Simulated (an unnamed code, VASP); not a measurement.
# Cross-check of SnO2 (rutile SnO2, size series) between VASP and the unnamed code

One calculation is typed for both programs; each brings its own data sets. How far apart do they land? Of the first pair: The structure shown is the start of the unnamed-code relaxation below; VASP solves that cell, so the two are compared at the walk's first step.

Method: plane waves, with VASP 6.6.1 beside it; RPBE, in the unnamed code.

### Step 1. Starting point

The cell holds 72 atoms: 24 Sn and 48 O. Its edges and angles: a = 9.474 Å, b = 9.474 Å, c = 9.558 Å, α = 90.0°, β = 90.0°, γ = 90.0°. It derives from SnO2 (rutile), repeated 2×2×3. As first built, before any earlier steps moved the atoms or strained the cell (in the runner's words): rutile SnO2 (cell 4.737, 4.737, 3.186, 90, 90, 90), 2 x 2 x 3 conventional cells; ideal positions.

### Step 2. The unnamed code: relaxation, RPBE

The unnamed code runs on its PAW soft_1 files.

The two programs are compared at the cell with which this relaxation starts, whose forces are those of its first step.

The input, input.yaml:

```yaml
crystal:
  lattice:
    - [9.474, 0.0, 0.0]
    - [0.0, 9.474, 0.0]
    - [0.0, 0.0, 9.558]
  atoms:
    - { symbol: Sn, position: [0.0, 0.0, 0.0] }
    - { symbol: Sn, position: [0.25, 0.25, 0.16667] }
    - { symbol: O, position: [0.1535, 0.1535, 0.0] }
    - { symbol: O, position: [0.3465, 0.3465, 0.0] }
    - { symbol: O, position: [0.0965, 0.4035, 0.16667] }
    - { symbol: O, position: [0.4035, 0.0965, 0.16667] }
    - { symbol: Sn, position: [0.0, 0.0, 0.33333] }
    - { symbol: Sn, position: [0.25, 0.25, 0.5] }
    - { symbol: O, position: [0.1535, 0.1535, 0.33333] }
    - { symbol: O, position: [0.3465, 0.3465, 0.33333] }
    - { symbol: O, position: [0.0965, 0.4035, 0.5] }
    - { symbol: O, position: [0.4035, 0.0965, 0.5] }
    - { symbol: Sn, position: [0.0, 0.0, 0.66667] }
    - { symbol: Sn, position: [0.25, 0.25, 0.83333] }
    - { symbol: O, position: [0.1535, 0.1535, 0.66667] }
    - { symbol: O, position: [0.3465, 0.3465, 0.66667] }
    - { symbol: O, position: [0.0965, 0.4035, 0.83333] }
    - { symbol: O, position: [0.4035, 0.0965, 0.83333] }
    - { symbol: Sn, position: [0.0, 0.5, 0.0] }
    - { symbol: Sn, position: [0.25, 0.75, 0.16667] }
    - { symbol: O, position: [0.1535, 0.6535, 0.0] }
    - { symbol: O, position: [0.3465, 0.8465, 0.0] }
    - { symbol: O, position: [0.0965, 0.9035, 0.16667] }
    - { symbol: O, position: [0.4035, 0.5965, 0.16667] }
    - { symbol: Sn, position: [0.0, 0.5, 0.33333] }
    - { symbol: Sn, position: [0.25, 0.75, 0.5] }
    - { symbol: O, position: [0.1535, 0.6535, 0.33333] }
    - { symbol: O, position: [0.3465, 0.8465, 0.33333] }
    - { symbol: O, position: [0.0965, 0.9035, 0.5] }
    - { symbol: O, position: [0.4035, 0.5965, 0.5] }
    - { symbol: Sn, position: [0.0, 0.5, 0.66667] }
    - { symbol: Sn, position: [0.25, 0.75, 0.83333] }
    - { symbol: O, position: [0.1535, 0.6535, 0.66667] }
    - { symbol: O, position: [0.3465, 0.8465, 0.66667] }
    - { symbol: O, position: [0.0965, 0.9035, 0.83333] }
    - { symbol: O, position: [0.4035, 0.5965, 0.83333] }
    - { symbol: Sn, position: [0.5, 0.0, 0.0] }
    - { symbol: Sn, position: [0.75, 0.25, 0.16667] }
    - { symbol: O, position: [0.6535, 0.1535, 0.0] }
    - { symbol: O, position: [0.8465, 0.3465, 0.0] }
    - { symbol: O, position: [0.5965, 0.4035, 0.16667] }
    - { symbol: O, position: [0.9035, 0.0965, 0.16667] }
    - { symbol: Sn, position: [0.5, 0.0, 0.33333] }
    - { symbol: Sn, position: [0.75, 0.25, 0.5] }
    - { symbol: O, position: [0.6535, 0.1535, 0.33333] }
    - { symbol: O, position: [0.8465, 0.3465, 0.33333] }
    - { symbol: O, position: [0.5965, 0.4035, 0.5] }
    - { symbol: O, position: [0.9035, 0.0965, 0.5] }
    - { symbol: Sn, position: [0.5, 0.0, 0.66667] }
    - { symbol: Sn, position: [0.75, 0.25, 0.83333] }
    - { symbol: O, position: [0.6535, 0.1535, 0.66667] }
    - { symbol: O, position: [0.8465, 0.3465, 0.66667] }
    - { symbol: O, position: [0.5965, 0.4035, 0.83333] }
    - { symbol: O, position: [0.9035, 0.0965, 0.83333] }
    - { symbol: Sn, position: [0.5, 0.5, 0.0] }
    - { symbol: Sn, position: [0.75, 0.75, 0.16667] }
    - { symbol: O, position: [0.6535, 0.6535, 0.0] }
    - { symbol: O, position: [0.8465, 0.8465, 0.0] }
    - { symbol: O, position: [0.5965, 0.9035, 0.16667] }
    - { symbol: O, position: [0.9035, 0.5965, 0.16667] }
    - { symbol: Sn, position: [0.5, 0.5, 0.33333] }
    - { symbol: Sn, position: [0.75, 0.75, 0.5] }
    - { symbol: O, position: [0.6535, 0.6535, 0.33333] }
    - { symbol: O, position: [0.8465, 0.8465, 0.33333] }
    - { symbol: O, position: [0.5965, 0.9035, 0.5] }
    - { symbol: O, position: [0.9035, 0.5965, 0.5] }
    - { symbol: Sn, position: [0.5, 0.5, 0.66667] }
    - { symbol: Sn, position: [0.75, 0.75, 0.83333] }
    - { symbol: O, position: [0.6535, 0.6535, 0.66667] }
    - { symbol: O, position: [0.8465, 0.8465, 0.66667] }
    - { symbol: O, position: [0.5965, 0.9035, 0.83333] }
    - { symbol: O, position: [0.9035, 0.5965, 0.83333] }
kpoints:
  mp_grid: { grid: [1, 1, 1] }
hamiltonian:
  xc: rpbe
  pseudopotentials: { kind: paw, paw: { folder: soft_1 } }
scf:
  occupations: { method: fixed }
output:
  forces: true
relax:
  f_tol: 0.05
  max_steps: 150
  cell: {}
```

Launch:

```bash
dft run input.yaml --threads 4 --pin off --max-ram 8192MiB --backend cpu --events-out ev --progress --plain --runs-dir out
```

Numbers of over 12 decimals in the logs are rounded to 6 here.

Log:

```text
Warning: the atoms were moved onto the symmetric positions of the space group found under crystal.symmetry.tolerance 1.0e-5 (fractional; no operation is sought that the atoms, as they stand in a round, miss by more than twice it, and no atom is moved by as much as it), and the run uses the moved positions. Before a round's move an operation carried an atom to 6.37e-5 Å from where it should land, the largest such dist [...]
Engine: dft, x86_64-unknown-linux-gnu
Pseudopotentials: kind: paw
Pseudopotential: Sn, paw, valence charge 14, recommended cutoff 420 eV (normal), soft_1/Sn.paw
Pseudopotential: O, paw, valence charge 6, recommended cutoff 420 eV (normal), soft_1/O.paw
Functional definition: RPBE
  parameter kappa = 0.804
  parameter beta = 0.066725
  exchange = rpbe_x(kappa = kappa, mu = beta*pi^2/3)
  correlation = pbe_c(beta = beta)
Crystal: 72 atoms, lattice volume = 857.894 Å³
Basis set: ecut = 420 eV, 16839 PW (Γ), exchange–correlation on 128×128×128 points (8 copies of the dense FFT grid, shifted against one another)
Bands: 384, of which v1, the nominal top of the filled ones, is band 312 counted from 1 (311 counted from 0)
Symmetry: 192 space group operations
Space group: P42/mnm (ITA 136), of the structure as read, at distance tolerance 9.5e-5 Å
k-points: 1
Non-local potential: Sn, projectors of the file, l = 0: 2, l = 1: 2, l = 2: 2, l = 3: 1
[...]
atom  33  O      0.00013969     0.00013969     0.00000000
  atom  34  O     -0.00013969    -0.00013969    -0.00000000
  atom  35  O     -0.00013969     0.00013969    -0.00000000
  atom  36  O      0.00013969    -0.00013969     0.00000000
  atom  37  Sn     0.00000000     0.00000000    -0.00000000
  atom  38  Sn     0.00000000     0.00000000     0.00000000
  atom  39  O      0.00013969     0.00013969     0.00000000
  atom  40  O     -0.00013969    -0.00013969    -0.00000000
  atom  41  O     -0.00013969     0.00013969    -0.00000000
  atom  42  O      0.00013969    -0.00013969     0.00000000
  atom  43  Sn     0.00000000    -0.00000000     0.00000000
  atom  44  Sn    -0.00000000     0.00000000    -0.00000000
  atom  45  O      0.00013969     0.00013969     0.00000000
  atom  46  O     -0.00013969    -0.00013969    -0.00000000
  atom  47  O     -0.00013969     0.00013969    -0.00000000
  atom  48  O      0.00013969    -0.00013969     0.00000000
  atom  49  Sn    -0.00000000    -0.00000000    -0.00000000
  atom  50  Sn    -0.00000000     0.00000000     0.00000000
  atom  51  O      0.00013969     0.00013969     0.00000000
  atom  52  O     -0.00013969    -0.00013969    -0.00000000
  atom  53  O     -0.00013969     0.00013969    -0.00000000
  atom  54  O      0.00013969    -0.00013969     0.00000000
  atom  55  Sn     0.00000000     0.00000000     0.00000000
  atom  56  Sn    -0.00000000    -0.00000000    -0.00000000
[...]
atom  65  O     -0.00013969     0.00013969    -0.00000000
  atom  66  O      0.00013969    -0.00013969     0.00000000
  atom  67  Sn     0.00000000     0.00000000     0.00000000
  atom  68  Sn    -0.00000000     0.00000000    -0.00000000
  atom  69  O      0.00013969     0.00013969     0.00000000
  atom  70  O     -0.00013969    -0.00013969    -0.00000000
  atom  71  O     -0.00013969     0.00013969    -0.00000000
  atom  72  O      0.00013969    -0.00013969     0.00000000
  max |Σ_I F_I| component: 1.82e-18 eV/Å
--- Stress (GPa, compression-positive) ---
        0.019809       0.000000       0.000000
        0.000000       0.019809      -0.000000
        0.000000      -0.000000       0.008778
  P = ⅓ Tr σ = 0.0161 GPa (0.161 kbar)
--- Relaxed structure (6 steps of the walk, 6 accepted, 2 SCFs on fresh bases) ---
  F+E_penalty+E_count = -172104.62420032 eV   max|allowed force component| = 1.397e-4 eV/Å   (the final SCF, on the basis selected at the relaxed cell)
  cell:  # Å, volume = 925.4282 Å³
    - [9.738260, 0, 0]
    - [0, 9.738260, 0]
    - [0, 0, 9.758430]
  atoms:
    - { symbol: Sn, position: [0, 0, 0] }
    - { symbol: Sn, position: [0.250000, 0.250000, 0.166667] }
    - { symbol: O, position: [0.153514, 0.153514, 0] }
    - { symbol: O, position: [0.346486, 0.346486, 0] }
    - { symbol: O, position: [0.096486, 0.403514, 0.166667] }
    - { symbol: O, position: [0.403514, 0.096486, 0.166667] }
    - { symbol: Sn, position: [0, 0, 0.333333] }
    - { symbol: Sn, position: [0.250000, 0.250000, 0.500000] }
    - { symbol: O, position: [0.153514, 0.153514, 0.333333] }
    - { symbol: O, position: [0.346486, 0.346486, 0.333333] }
    - { symbol: O, position: [0.096486, 0.403514, 0.500000] }
    - { symbol: O, position: [0.403514, 0.096486, 0.500000] }
    - { symbol: Sn, position: [0, 0, 0.666667] }
    - { symbol: Sn, position: [0.250000, 0.250000, 0.833333] }
    - { symbol: O, position: [0.153514, 0.153514, 0.666667] }
    - { symbol: O, position: [0.346486, 0.346486, 0.666667] }
    - { symbol: O, position: [0.096486, 0.403514, 0.833333] }
    - { symbol: O, position: [0.403514, 0.096486, 0.833333] }
    - { symbol: Sn, position: [0, 0.500000, 0] }
    - { symbol: Sn, position: [0.250000, 0.750000, 0.166667] }
    - { symbol: O, position: [0.153514, 0.653514, 0] }
    - { symbol: O, position: [0.346486, 0.846486, 0] }
    - { symbol: O, position: [0.096486, 0.903514, 0.166667] }
    - { symbol: O, position: [0.403514, 0.596486, 0.166667] }
    - { symbol: Sn, position: [0, 0.500000, 0.333333] }
    - { symbol: Sn, position: [0.250000, 0.750000, 0.500000] }
    - { symbol: O, position: [0.153514, 0.653514, 0.333333] }
    - { symbol: O, position: [0.346486, 0.846486, 0.333333] }
    - { symbol: O, position: [0.096486, 0.903514, 0.500000] }
    - { symbol: O, position: [0.403514, 0.596486, 0.500000] }
    - { symbol: Sn, position: [0, 0.500000, 0.666667] }
    - { symbol: Sn, position: [0.250000, 0.750000, 0.833333] }
    - { symbol: O, position: [0.153514, 0.653514, 0.666667] }
    - { symbol: O, position: [0.346486, 0.846486, 0.666667] }
    - { symbol: O, position: [0.096486, 0.903514, 0.833333] }
    - { symbol: O, position: [0.403514, 0.596486, 0.833333] }
    - { symbol: Sn, position: [0.500000, 0, 0] }
    - { symbol: Sn, position: [0.750000, 0.250000, 0.166667] }
[...]
- { symbol: Sn, position: [0.500000, 0, 0.333333] }
    - { symbol: Sn, position: [0.750000, 0.250000, 0.500000] }
[...]
- { symbol: Sn, position: [0.500000, 0, 0.666667] }
    - { symbol: Sn, position: [0.750000, 0.250000, 0.833333] }
[...]
- { symbol: Sn, position: [0.500000, 0.500000, 0] }
    - { symbol: Sn, position: [0.750000, 0.750000, 0.166667] }
[...]
- { symbol: Sn, position: [0.500000, 0.500000, 0.333333] }
    - { symbol: Sn, position: [0.750000, 0.750000, 0.500000] }
    - { symbol: O, position: [0.653514, 0.653514, 0.333333] }
    - { symbol: O, position: [0.846486, 0.846486, 0.333333] }
    - { symbol: O, position: [0.596486, 0.903514, 0.500000] }
    - { symbol: O, position: [0.903514, 0.596486, 0.500000] }
    - { symbol: Sn, position: [0.500000, 0.500000, 0.666667] }
    - { symbol: Sn, position: [0.750000, 0.750000, 0.833333] }
    - { symbol: O, position: [0.653514, 0.653514, 0.666667] }
    - { symbol: O, position: [0.846486, 0.846486, 0.666667] }
    - { symbol: O, position: [0.596486, 0.903514, 0.833333] }
    - { symbol: O, position: [0.903514, 0.596486, 0.833333] }
```

Run time: 47 s. Hardware: 4 threads of Intel Xeon Platinum 8488C (Sapphire Rapids), shared host; peak memory 1.3 GiB.

### Step 3. VASP: single point, RPBE, start cell, pair 1

The same cell, functional and mesh now go to VASP, with its own data sets.

Lines of VASP's logs that name or quote its potential files are left out.

The input, INCAR:

```
SYSTEM = SnO2
PREC = Accurate
ENCUT = 520
EDIFF = 1E-06
NELM = 120
ISMEAR = 0
SIGMA = 0.01
LREAL = Auto
ALGO = Normal
GGA = RP
NBANDS = 368
LORBIT = 11
LWAVE = .FALSE.
LCHARG = .FALSE.
ISIF = 2
LASPH = .TRUE.
GGA_COMPAT = .FALSE.
EFERMI = MIDGAP
NCORE = 2
```

The input, POSCAR:

```
SnO2
1.0
    9.4740000000      0.0000000000      0.0000000000
    0.0000000000      9.4740000000      0.0000000000
    0.0000000000      0.0000000000      9.5580000000
Sn O
24 48
Direct
    0.0000000000      0.0000000000      0.0000000000
    0.2500000000      0.2500000000      0.1666666667
    0.0000000000      0.0000000000      0.3333333333
    0.2500000000      0.2500000000      0.5000000000
    0.0000000000      0.0000000000      0.6666666667
    0.2500000000      0.2500000000      0.8333333333
    0.0000000000      0.5000000000      0.0000000000
    0.2500000000      0.7500000000      0.1666666667
    0.0000000000      0.5000000000      0.3333333333
    0.2500000000      0.7500000000      0.5000000000
    0.0000000000      0.5000000000      0.6666666667
    0.2500000000      0.7500000000      0.8333333333
    0.5000000000      0.0000000000      0.0000000000
    0.7500000000      0.2500000000      0.1666666667
    0.5000000000      0.0000000000      0.3333333333
    0.7500000000      0.2500000000      0.5000000000
    0.5000000000      0.0000000000      0.6666666667
    0.7500000000      0.2500000000      0.8333333333
    0.5000000000      0.5000000000      0.0000000000
    0.7500000000      0.7500000000      0.1666666667
    0.5000000000      0.5000000000      0.3333333333
    0.7500000000      0.7500000000      0.5000000000
    0.5000000000      0.5000000000      0.6666666667
    0.7500000000      0.7500000000      0.8333333333
    0.1535043276      0.1535043276      0.0000000000
    0.3464956724      0.3464956724      0.0000000000
    0.0964956724      0.4035043276      0.1666666667
    0.4035043276      0.0964956724      0.1666666667
    0.1535043276      0.1535043276      0.3333333333
    0.3464956724      0.3464956724      0.3333333333
    0.0964956724      0.4035043276      0.5000000000
    0.4035043276      0.0964956724      0.5000000000
    0.1535043276      0.1535043276      0.6666666667
    0.3464956724      0.3464956724      0.6666666667
    0.0964956724      0.4035043276      0.8333333333
    0.4035043276      0.0964956724      0.8333333333
    0.1535043276      0.6535043276      0.0000000000
    0.3464956724      0.8464956724      0.0000000000
    0.0964956724      0.9035043276      0.1666666667
    0.4035043276      0.5964956724      0.1666666667
    0.1535043276      0.6535043276      0.3333333333
    0.3464956724      0.8464956724      0.3333333333
    0.0964956724      0.9035043276      0.5000000000
    0.4035043276      0.5964956724      0.5000000000
    0.1535043276      0.6535043276      0.6666666667
    0.3464956724      0.8464956724      0.6666666667
    0.0964956724      0.9035043276      0.8333333333
    0.4035043276      0.5964956724      0.8333333333
    0.6535043276      0.1535043276      0.0000000000
    0.8464956724      0.3464956724      0.0000000000
    0.5964956724      0.4035043276      0.1666666667
    0.9035043276      0.0964956724      0.1666666667
    0.6535043276      0.1535043276      0.3333333333
    0.8464956724      0.3464956724      0.3333333333
    0.5964956724      0.4035043276      0.5000000000
    0.9035043276      0.0964956724      0.5000000000
    0.6535043276      0.1535043276      0.6666666667
    0.8464956724      0.3464956724      0.6666666667
    0.5964956724      0.4035043276      0.8333333333
    0.9035043276      0.0964956724      0.8333333333
    0.6535043276      0.6535043276      0.0000000000
    0.8464956724      0.8464956724      0.0000000000
    0.5964956724      0.9035043276      0.1666666667
    0.9035043276      0.5964956724      0.1666666667
    0.6535043276      0.6535043276      0.3333333333
    0.8464956724      0.8464956724      0.3333333333
    0.5964956724      0.9035043276      0.5000000000
    0.9035043276      0.5964956724      0.5000000000
    0.6535043276      0.6535043276      0.6666666667
    0.8464956724      0.8464956724      0.6666666667
    0.5964956724      0.9035043276      0.8333333333
    0.9035043276      0.5964956724      0.8333333333
```

The input, KPOINTS:

```
Automatic mesh
0
Gamma
1 1 1
0 0 0
```

PAW data sets: Sn_d and O (PBE family, release 64).

Launch:

```bash
mpirun -np 8 vasp_gam
```

Log:

```text
[banner, memory and clock lines left out]
running    8 mpi-ranks, on    1 nodes
[...]
|                                                                             |
|               ----> ADVICE to this user running VASP <----                  |
|                                                                             |
|     You enforced a specific xc type in the INCAR file but a different       |
|     [... a line on the potential file left out ...]
|     I HOPE YOU KNOW WHAT YOU ARE DOING!                                     |
|                                                                             |

 LDA part: xc-table for (Slater+PW92), standard interpolation
 POSCAR, INCAR and KPOINTS ok, starting setup
[...]
entering main loop
       N       E                     dE             d eps       ncg     rms          rms(c)
DAV:   1     0.176640479579E+05    0.17664E+05   -0.24966E+05   832   0.307E+03
DAV:   2     0.444930685517E+04   -0.13215E+05   -0.12630E+05   736   0.925E+02
DAV:   3     0.172982492850E+03   -0.42763E+04   -0.39562E+04   848   0.382E+02
DAV:   4    -0.455771958137E+03   -0.62875E+03   -0.61429E+03   840   0.160E+02
[...]
DAV:  14    -0.415560548380E+03   -0.49826E-05   -0.88111E-05   864   0.218E-02    0.118E-02
DAV:  15    -0.415560546071E+03    0.23086E-05   -0.35420E-06   640   0.107E-02    0.612E-03
DAV:  16    -0.415560546794E+03   -0.72258E-06   -0.46813E-06   608   0.447E-03
   1 F= -.41556055E+03 E0= -.41556055E+03  d E =0.000000E+00
```

Parts of OUTCAR (step 3):

```text
 POSITION                                       TOTAL-FORCE (eV/Angst)
 -----------------------------------------------------------------------------------
      0.00000      0.00000      0.00000         0.000000      0.000000     -0.000000
      2.36850      2.36850      1.59300         0.000000     -0.000000      0.000000
      0.00000      0.00000      3.18600         0.000000     -0.000000      0.000000
      2.36850      2.36850      4.77900         0.000000      0.000000      0.000000
      0.00000      0.00000      6.37200         0.000000     -0.000000      0.000000
      2.36850      2.36850      7.96500         0.000000     -0.000000      0.000000
      0.00000      4.73700      0.00000         0.000000      0.000000     -0.000000
      2.36850      7.10550      1.59300         0.000000      0.000000     -0.000000
      0.00000      4.73700      3.18600         0.000000      0.000000     -0.000000
      2.36850      7.10550      4.77900         0.000000     -0.000000      0.000000
      0.00000      4.73700      6.37200         0.000000      0.000000      0.000000
      2.36850      7.10550      7.96500         0.000000     -0.000000     -0.000000
      4.73700      0.00000      0.00000         0.000000     -0.000000      0.000000
      7.10550      2.36850      1.59300         0.000000     -0.000000     -0.000000
[...]
-----------------------------------------------------------------------------------
    total drift:                                0.000000     -0.000000      0.000000

  FREE ENERGIE OF THE ION-ELECTRON SYSTEM (eV)
  ---------------------------------------------------
  free  energy   TOTEN  =      -415.5605467937 eV

  energy  without entropy=     -415.5605467937  energy(sigma->0) =     -415.56054679
```

The run ends at a pressure of 15.81 GPa, with forces up to 0.31 eV/Å.

### Step 4. Side by side

Known differences besides the potentials themselves: fixed occupations in the unnamed code, narrow Gaussian smearing in VASP; the cutoff is 420 eV in the unnamed code and 520 eV in VASP (PREC = Accurate, projectors in real space); the unnamed code makes its cores anew for this functional, VASP keeps those of its PBE data sets. Total energies have different zeros and are not compared.

Forces on 7 of the 72 atoms, those with the largest forces and the largest differences (eV/Å; atoms numbered as in POSCAR):

```
atom        unnamed x, y, z           VASP x, y, z
 O25  -0.198, -0.198, 0.000  -0.216, -0.216, 0.000
 O26    0.198, 0.198, 0.000    0.216, 0.216, 0.000
 O27   0.198, -0.198, 0.000   0.216, -0.216, 0.000
 O28   -0.198, 0.198, 0.000   -0.216, 0.216, 0.000
 O29  -0.198, -0.198, 0.000  -0.216, -0.216, 0.000
 O30    0.198, 0.198, 0.000    0.216, 0.216, 0.000
 O31   0.198, -0.198, 0.000   0.216, -0.216, 0.000
```

The forces differ by 12 meV/Å r.m.s., which is 8.2 % of the r.m.s. force of 0.144 eV/Å (both taken over all components).

### Step 5. The unnamed code: relaxation, RPBE

This run makes the geometry at which the two programs are then compared. The cell compared in this pair holds 925.43 Å³, against 857.89 Å³ for the pair before.

The structure compared here is the end of the unnamed-code relaxation.

This is the run of step 2 again, met here at its other cell.

(Part 1 of 2 ends here.)

[Lines on the potential files, build, host, timing and source positions are cut from VASP's logs without a mark.]

[Logs are printed without paths, hosts, clocks, repeated set-up lines and the standing remarks that a program may print on its own settings, such as how far it seeks lower states.]

[Hosts, paths, dates, database ids (printed as entryN), source tags and the programs' standing remarks are cut or masked in the printed files.]

[VASP runs that did not converge can be left out without a line of their own.]
